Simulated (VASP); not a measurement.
**Be12N: relaxation of the atoms with PBE**

The system is Be12N, a slab with vacuum.

```
Be N
1.0
     4.58000    0.00000    0.00000
     2.29000    3.96640    0.00000
     0.00000    0.00000   15.58843
Be N
12 1
Direct
  0.00000 0.00000 0.06415
  0.50000 0.00000 0.06415
  0.00000 0.50000 0.06415
  0.50000 0.50000 0.06415
  0.83333 0.33333 0.17925
  0.33333 0.33333 0.17925
  0.83333 0.83333 0.17925
  0.33333 0.83333 0.17925
  0.00000 0.00000 0.29435
  0.50000 0.00000 0.29435
  0.00000 0.50000 0.29435
  0.50000 0.50000 0.29435
  0.68942 0.63970 0.37069
```

The cell was built by a generator and needn't be a form met in nature.

```yaml
Program: VASP 6.6.1
Task: relaxation of the atoms
Functional: PBE
Potentials_or_basis: VASP PAW PBE potentials, release 64 (Be, N)
Cutoff: 520 eV
k_mesh: 6 × 6 × 1
Occupations: fermi-dirac, width 0.1 eV
Spin: no spin polarisation
Dipole_correction: no
Atoms_held_fixed_from_0: "[0, 1, 2, 3]"
Further_INCAR_settings: ALGO = Fast; EDIFF = 1e-06; IBRION = 2; EDIFFG = -0.03; NSW = 80
```

- Energy gained by relaxing: 44.2 meV/atom
- Ionic steps: 25
- Band gap on the k mesh: none (metal or under the smearing width)

Step by step:
```csv
step,energy change (eV),largest force (eV/Å),pressure (GPa)
1,0.0000,2.6022,-3.09
2,-0.4211,0.6278,-1.93
3,-0.4256,0.7674,-1.74
4,-0.4863,0.3634,-1.70
5,-0.4913,0.4230,-1.66
6,-0.5187,0.3530,-1.80
7,-0.5233,0.4720,-1.87
8,-0.5424,0.3790,-1.66
9,-0.5433,0.3837,-1.60
10,-0.5556,0.4017,-1.59
11,-0.5567,0.4085,-1.59
12,-0.5639,0.4297,-1.78
13,-0.5640,0.4275,-1.76
14,-0.5666,0.4337,-1.75
15,-0.5666,0.4335,-1.75
16,-0.5686,0.4320,-1.79
17,-0.5688,0.4313,-1.82
18,-0.5703,0.4283,-1.88
19,-0.5721,0.4204,-2.05
20,-0.5736,0.4152,-2.05
21,-0.5741,0.4106,-2.05
22,-0.5747,0.4070,-2.05
23,-0.5748,0.4027,-2.06
24,-0.5748,0.4033,-2.06
25,-0.5750,0.4012,-2.08
```

Final structure:
```xyz
13
Lattice="4.5800 0.0000 0.0000 2.2900 3.9664 0.0000 0.0000 0.0000 15.5884" Properties=species:S:1:pos:R:3 pbc="T T T"
Be    0.0000    0.0000    1.0000
Be    2.2900    0.0000    1.0000
Be    1.1450    1.9832    1.0000
Be    3.4350    1.9832    1.0000
Be    4.5810    1.3103    2.7576
Be    2.2902    1.3020    3.0150
Be    5.7410    3.3139    2.7869
Be    3.4219    3.3135    2.7855
Be    4.5832    0.0332    4.4722
Be    4.5826    3.9009    4.8256
Be    5.7257    2.0085    4.8109
Be    3.4365    2.0067    4.8101
N     4.5788    2.5754    5.7490
```

Levels at points of the mesh, in eV from the Fermi level:
| k point | band 10 | band 11 | band 12 | band 13 | band 14 | band 15 | band 16 | band 17 | band 18 | band 19 |
| --- | --- | --- | --- | --- | --- | --- | --- | --- | --- | --- |
| (0.00, 0.00, 0.00) | -2.88 | -1.97 | -1.93 | -1.83 | -1.09 | -0.81 | -0.76 | 1.03 | 2.56 | 2.61 |
| (0.50, 0.00, 0.00) | -2.72 | -1.78 | -1.64 | -1.03 | -0.46 | 0.52 | 1.23 | 1.43 | 3.03 | 3.44 |
| (0.50, 0.50, 0.00) | -2.72 | -1.78 | -1.63 | -1.03 | -0.45 | 0.52 | 1.24 | 1.42 | 3.02 | 3.45 |
| (0.00, 0.50, 0.00) | -2.76 | -1.76 | -1.65 | -0.98 | -0.50 | 0.62 | 1.25 | 1.38 | 3.19 | 3.39 |

It took 15 min on 1 thread of Intel(R) Xeon(R) 6975P-C (Granite Rapids) (shared host), peak memory 0.46 GiB.
